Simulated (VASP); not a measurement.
All values below come from PBE GGA, VASP's PBE PAW potentials (set 64) (plane waves; VASP 6.6.1).

VASP input:

### POSCAR
```
Mg2Ge
1
    0.0000000000     3.2095038309     3.2095038309
    3.2095038309     0.0000000000     3.2095038309
    3.2095038309     3.2095038309     0.0000000000
Mg Ge
2 1
Direct
  0.7500000000   0.7500000000   0.7500000000
  0.2500000000   0.2500000000   0.2500000000
  0.0000000000   0.0000000000   0.0000000000
```

KPOINTS:
```
Automatic mesh
0
Gamma
7 7 7
0 0 0
```

### INCAR
```
! general
SYSTEM  = Mg2Ge
PREC    = Normal
ENCUT   = 400
LREAL   = .FALSE.
LASPH   = .TRUE.

! electronic loop
EDIFF   = 1E-5
NELM    = 100
NELMIN  = 4
ALGO    = Fast
LMAXMIX = 4

! smearing
ISMEAR  = 0
SIGMA   = 0.05

! functional
GGA     = PE

! ions
IBRION  = 2
NSW     = 20
ISIF    = 2
EDIFFG  = -0.03

! output
LWAVE   = .FALSE.
LCHARG  = .FALSE.
```

POTCAR, in this order: Mg Ge (PBE.64 set). Program: vasp_std.

Output

OSZICAR:
```
       N       E                     dE             d eps       ncg     rms          rms(c)
DAV:   1     0.555519371087E+01    0.55552E+01   -0.25942E+03   320   0.632E+02
DAV:   2    -0.850344817358E+01   -0.14059E+02   -0.13429E+02   448   0.629E+01
DAV:   3    -0.881124510991E+01   -0.30780E+00   -0.30780E+00   384   0.110E+01
DAV:   4    -0.881224754465E+01   -0.10024E-02   -0.10024E-02   496   0.775E-01
DAV:   5    -0.881224888588E+01   -0.13412E-05   -0.13412E-05   408   0.231E-02    0.314E+00
RMM:   6    -0.839070690279E+01    0.42154E+00   -0.49005E-01   320   0.329E+00    0.167E+00
RMM:   7    -0.832291134847E+01    0.67796E-01   -0.37177E-01   320   0.297E+00    0.592E-01
RMM:   8    -0.832342766729E+01   -0.51632E-03   -0.30772E-02   320   0.110E+00    0.179E-01
RMM:   9    -0.832166730167E+01    0.17604E-02   -0.56725E-03   320   0.447E-01    0.466E-02
RMM:  10    -0.832180326415E+01   -0.13596E-03   -0.97780E-04   320   0.205E-01    0.339E-02
RMM:  11    -0.832176286762E+01    0.40397E-04   -0.87780E-05   319   0.737E-02    0.132E-02
RMM:  12    -0.832175759264E+01    0.52750E-05   -0.42413E-05   306   0.374E-02
   1 F= -.83217576E+01 E0= -.83217575E+01  d E =-.832176E+01
```

**OUTCAR**
```
------------------------ aborting loop because EDIFF is reached ----------------------------------------
  FORCE on cell =-STRESS in cart. coord.  units (eV):
  Direction    XX          YY          ZZ          XY          YZ          ZX
  --------------------------------------------------------------------------------------
  Total        0.0494489      0.0494489      0.0494489      0.0000000     -0.0000000      0.0000000
  in kB        1.1981831      1.1981831      1.1981831      0.0000000     -0.0000000      0.0000000
  external PRESSURE =       1.1981831 kB  Pullay stress =       0.0000000 kB
  volume of cell :       66.12
      direct lattice vectors                 reciprocal lattice vectors
     0.000000000  3.209503831  3.209503831    -0.155787320  0.155787320  0.155787320
     3.209503831  0.000000000  3.209503831     0.155787320 -0.155787320  0.155787320
     3.209503831  3.209503831  0.000000000     0.155787320  0.155787320 -0.155787320
  FREE ENERGIE OF THE ION-ELECTRON SYSTEM (eV)
  ---------------------------------------------------
  free  energy   TOTEN  =        -8.3217575926 eV

  energy  without entropy=       -8.3217573446  energy(sigma->0) =       -8.32175747

 reached required accuracy - stopping structural energy minimisation
```
(Selected blocks of OUTCAR.)

The structure comes from a computed database's Mg2Ge entry (Fm-3m); how it stands against other phases isn't given here. It was relaxed first.
